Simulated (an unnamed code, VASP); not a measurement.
# ReS2 in two plane-wave programs, part 2 of 2

Wanted: the spread between two codes on one cell, functional and k mesh. The cell is taken from a series of runs on this material, whose earlier steps may have relaxed, scaled, displaced or heated it; both programs get it as it stands.

VASP 6.6.1 and the unnamed code.

So far: The structure; VASP: zone-centre phonons, PBEsol.

### 3. The unnamed code: zone-centre phonons, PBEsol

Level of this step: the unnamed code beside VASP: Kohn-Sham DFT, plane waves, PBEsol (unnamed code).

The unnamed code runs on its default PAW (the set named soft_2) files.

The same cell, functional, mesh and smearing now go to the unnamed code, which takes its cutoff from its data sets.

The input, input.yaml:

```yaml
crystal:
  lattice:
    - [3.0005873966, 0.0, 0.0]
    - [-1.5002936983, 2.5985849117, 0.0]
    - [0.0, 0.0, 30.0]
  atoms:
    - { symbol: Re, position: [0.3333333333, 0.6666666667, 0.3333333333] }
    - { symbol: S, position: [0.6666666667, 0.3333333333, 0.3888986507] }
    - { symbol: S, position: [0.6666666667, 0.3333333333, 0.277768016] }
  periodic: [true, true, false]
kpoints:
  mp_grid: { grid: [18, 18, 1] }
hamiltonian:
  xc: pbesol
scf:
  occupations: { method: methfessel_paxton, width: 0.15 }
output:
  eigenvalues: true
phonons:
  method: dfpt
```

Launch:

```console
$ dft run input.yaml --threads 8 --pin off --max-ram 14336MiB --backend cpu --events-out ev --progress --plain --runs-dir out
```

Numbers of over 12 decimals in the logs are rounded to 6 here.

Output:

```text
Engine: dft, aarch64-unknown-linux-gnu
Pseudopotentials: kind: paw
Pseudopotential: Re, paw, valence charge 15, recommended cutoff 420 eV (normal), Re.paw
Pseudopotential: S, paw, valence charge 6, recommended cutoff 420 eV (normal), S.paw
Functional definition: PBEsol
  exchange = pbesol_x
  correlation = pbesol_c
Crystal: 3 atoms, lattice volume = 233.918 Å³
Basis set: ecut = 420 eV, 4409 PW (Γ), exchange–correlation on 48×48×432 points (8 copies of the dense FFT grid, shifted against one another)
Bands: 18, of which v1, the nominal top of the filled ones, is band 14 counted from 1 (13 counted from 0)
Symmetry: 12 space group operations
k-points: 91 of 324 (irreducible under 2 space group operations, time reversal used)
Non-local potential: Re, projectors of the file, l = 0: 3, l = 1: 2, l = 2: 2, l = 3: 1
Non-local potential: S, projectors of the file, l = 0: 2, l = 1: 2, l = 2: 2
PAW form: soft (Blöchl's): semilocal exchange-correlation on the pseudo side does not see the compensation charge
PAW frozen core: Re, regenerated for the run's functional, and the local potential with it (the file was generated under x = pbe(κ = 0.804, μ = 0.219515), c = pbe(β = 0.066725))
PAW frozen core: S, regenerated for the run's functional, and the local potential with it (the file was generated under x = pbe(κ = 0.804, μ = 0.219515), c = pbe(β = 0.066725))
PAW one-centre angular grid: Re, 590 points (default); XC on 64 Gauss nodes
PAW one-centre angular grid: S, 110 points (default); XC on 64 Gauss nodes
Initial density: superposition of atomic densities (neutral atoms: chi_scale 0, normalization atom), corrected by the library's trained network
Initial wavefunctions: pseudopotential atomic-orbital guess
Functional: x = pbesol(κ = 0.804, μ = 0.123457), c = pbesol(β = 0.046)
SCF iter   1: F=—  HF=-12507.991516 eV  |F-HF|=—  |Δ(HF+E_count)|=         —  Δρ=4.43e-3  dr2=5.21e-2  ethr=1.77e-3  ⟨swp⟩=14.2  Hψ=16380  notcnv=0
preconditioner: auto → LDOS  [metal: Δε(μ)=0.059 eV  Ē_g=8.965 eV  σ=0.150 eV  W_gap=0.32  n_scr=18 (ndim 8)  ℏωp=10.6 eV  f_vac=0.754  D(μ)=1.50/eV (n_scr^D=10)  β→1.0]
SCF iter   2: F=—  HF=-12507.991599 eV  |F-HF|=—  |Δ(HF+E_count)|=   8.31e-5  S|Δr|=    0.00e0  Δρ=1.81e-3  dr2=1.16e-2  ethr=1.93e-4  ⟨swp⟩=3.4  Hψ=4699  notcnv=0  defer=4
SCF iter   3: F=—  HF=-12507.989370 eV  |F-HF|=—  |Δ(HF+E_count)|=   2.23e-3  S|Δr|=    0.00e0  Δρ=4.43e-4  dr2=9.14e-4  ethr=4.31e-5  ⟨swp⟩=3.4  Hψ=3520  notcnv=0  defer=4
SCF iter   4: F=—  HF=-12507.989264 eV  |F-HF|=—  |Δ(HF+E_count)|=   1.06e-4  S|Δr|=    0.00e0  Δρ=9.78e-5  dr2=5.33e-5  ethr=3.38e-6  ⟨swp⟩=3.6  Hψ=3582  notcnv=0  defer=4
SCF iter   5: F=—  HF=-12507.989277 eV  |F-HF|=—  |Δ(HF+E_count)|=   1.28e-5  S|Δr|=    0.00e0  Δρ=2.64e-5  dr2=3.11e-6  ethr=1.97e-7  ⟨swp⟩=3.4  Hψ=3382  notcnv=0  defer=4
SCF iter   6: F=—  HF=-12507.989280 eV  |F-HF|=—  |Δ(HF+E_count)|=   3.42e-6  S|Δr|=    0.00e0  Δρ=5.69e-6  dr2=2.15e-7  ethr=1.15e-8  ⟨swp⟩=3.6  Hψ=3650  notcnv=0  defer=4
SCF iter   7: F=—  HF=-12507.989386 eV  |F-HF|=—  |Δ(HF+E_count)|=   1.05e-4  S|Δr|=    0.00e0  Δρ=1.33e-6  dr2=2.16e-9  ethr=7.95e-10  ⟨swp⟩=3.5  Hψ=3449  notcnv=0  defer=3
SCF iter   8: F=—  HF=-12507.989386 eV  |F-HF|=—  |Δ(HF+E_count)|=   4.43e-8  S|Δr|=    0.00e0  Δρ=4.53e-7  dr2=7.08e-10  ethr=7.99e-12  ⟨swp⟩=4.2  Hψ=4494  notcnv=0  defer=3
SCF iter   9: F=—  HF=-12507.989386 eV  |F-HF|=—  |Δ(HF+E_count)|=   1.46e-9  S|Δr|=    0.00e0  Δρ=7.05e-8  dr2=1.02e-11  ethr=2.62e-12  ⟨swp⟩=3.2  Hψ=3148  notcnv=0  defer=3
SCF iter  10: F=-12507.989386 eV  HF=-12507.989386 eV  |F-HF|=0.00e0  |Δ(HF+E_count)|=  4.58e-10  S|Δr|=    0.00e0  Δρ=1.03e-8  dr2=2.41e-13  ethr=1.00e-12  ⟨swp⟩=16.4  Hψ=16112  notcnv=0
SCF 1 converged in 10 iterations: F = -12507.989386 eV  dr2 = 2.41e-13
  greatest PAW one-centre occupation: 0.999 electrons in one spin orbital (limit 2), on the Re atom at site 0 (counted from 0), in its partial waves of l = 0
DFPT response loops at Γ: preconditioner auto → none (partly filled bands, converged f_vac=0.757); β = 0.50; Broyden in place of MSR1
SCF converged after 10 iterations
Stability not checked: this state was not tested for a lower state beside it, because cold or Methfessel-Paxton smearing, or corrected tetrahedra, fill the levels in a way that the test cannot read (fill_not_monotonic; see scf.lower_state_search)
Free energy (F): -12507.989386 eV
Harris-Foulkes:  -12507.989386 eV  (|F-HF|=0.00e0)
Internal energy: -12507.988973 eV  (E = F + TS)
E sigma→0 (E₀):  -12507.989282 eV
Entropy (-TS):   -0.000413 eV (-0.138 meV/atom)
Fermi energy:    -4.360407 eV
--- Per-component energies (eV) ---
  E_band       = -674.972436
  E_kinetic    = 756.113573
  E_local      = -52856.917337  (includes V_loc(G=0)·N_el)
  E_nonlocal   = 109.319505
  E_hartree    = 25975.370586
  E_xc         = -593.686110
  E_vxc        = -479.106133  (∫ρ·V_xc dr)
  E_paw        = -9699.219113  (= ΣΔE_a)
  E_vpaw       = -155.123182  (= ΣTr[D̂ρ^β])
  E_aug_tail   = -0.000076  (compensation charges beyond the density's cutoff)
  E_ewald      = 23800.672838
  E_core_change = 0.357160  (= ΣΔE_core)
  E_smearing   = -0.000413  (= −TS)
  E_closure    = -0.000000  (closes the sum)
  Σ components = -12507.989386   (vs F -12507.989386, Δ=0.00e0)
--- Band table (eV; the first three rows and the last of 91) ---
  k-point 0: bands = [... 10 lower, -7.5388, -7.4779, -7.4779, -3.1014, -3.1014, -3.0613, -3.0613, -0.7059]
  k-point 1: bands = [... 10 lower, -7.5697, -7.5307, -7.4414, -3.2911, -3.2198, -3.1311, -3.0197, -0.5961]
  k-point 2: bands = [... 10 lower, -7.8126, -7.5255, -7.4268, -3.8093, -3.4471, -3.3147, -2.8120, -0.3525]
  k-point 90: bands = [... 10 lower, -9.5797, -8.4046, -7.1074, -4.4100, -3.6028, -3.0219, -1.5196, 0.3601]
--- Phonons (Γ-DFPT): 4 representative perturbations + reference, on 91 of 324 k-points (Σ response iterations 22) ---
  k mesh reduced under 2 symmetry operations, with k and −k counted as one. Each operation leaves every solved perturbation unchanged. A smaller set is not used because it would not reduce the number of displacements times k-points to solve
  ASR residual: 2.574e-5 → 0.000e0 eV/Å²; symmetrization residual: 1.309e-5 eV/Å²
  ASR residual per site (eV/Å²): 1.02e-5 2.57e-5 2.57e-5
  Γ frequencies (cm⁻¹): 0.00 0.00 0.00 242.30 258.28 258.28 316.39 316.39 388.25
  non-analytic LO–TO correction: not included (Born effective charges unavailable; polar crystals: no LO–TO splitting at Γ)
```

Elapsed: 42 s, on 8 threads of Arm Neoverse V1, shared host.

Reading the cycles: dr2 is the Hartree energy of the density residual (eV), the measure of convergence; HF is the Harris–Foulkes estimate of the energy, which meets the free energy F at convergence.

### 4. Differences

Known differences besides the potentials themselves: the unnamed code cuts the interaction across the vacuum, VASP repeats the sheet without a dipole correction; the data sets hold 27 valence electrons in the unnamed code (on its default PAW (the set named soft_2) files) and 19 in VASP; the cutoff is 420 eV in the unnamed code and 600 eV in VASP; the unnamed code makes its cores anew for this functional, VASP keeps those of its PBE data sets. Total energies have different zeros and are not compared.

Compared:

```tsv
quantity	unnamed code	VASP	difference
optical mode 1 (cm⁻¹)	242.3	249.6	-2.92 %
optical mode 2 to 3 (cm⁻¹)	258.3	260.5	-0.85 %
optical mode 4 to 5 (cm⁻¹)	316.4	319.6	-1.00 %
optical mode 6 (cm⁻¹)	388.2	394.1	-1.47 %
```

Modes are paired by rising frequency, not by their patterns, so a pair may set unlike modes beside each other; they are those without the splitting of longitudinal modes. Where the cell holds vacuum, a pressure given here is an average over it and none of the material.

### 5. Outcome

- r.m.s. difference of the optical zone-centre modes, each program's sorted by frequency (zone-centre phonons, PBEsol): 4.4 cm⁻¹
- difference in optical mode 1 (zone-centre phonons, PBEsol): -2.9 %

**Reading.** The r.m.s. difference of the optical zone-centre modes, each program's sorted by frequency is 4.4 cm⁻¹ (zone-centre phonons, PBEsol). The data sets hold unlike numbers of valence electrons (27 in the unnamed code and 19 in VASP), so part of the differences may come from the potentials. Among the rows given in per cent, the largest difference of the zone-centre phonons, PBEsol pair is in optical mode 1, -2.9 %. Such differences can come from data sets, numerical settings and the points named under the comparisons, not from the functional's error against experiment.

[Lines on the potential files, build, host, timing and source positions are cut from VASP's logs without a mark.]

[Logs are printed without paths, hosts, clocks, repeated set-up lines and the standing remarks that a program may print on its own settings, such as how far it seeks lower states.]

[Hosts, paths, dates, database ids (printed as entryN), source tags and the programs' standing remarks are cut or masked in the printed files.]

[VASP runs that did not converge can be left out without a line of their own.]
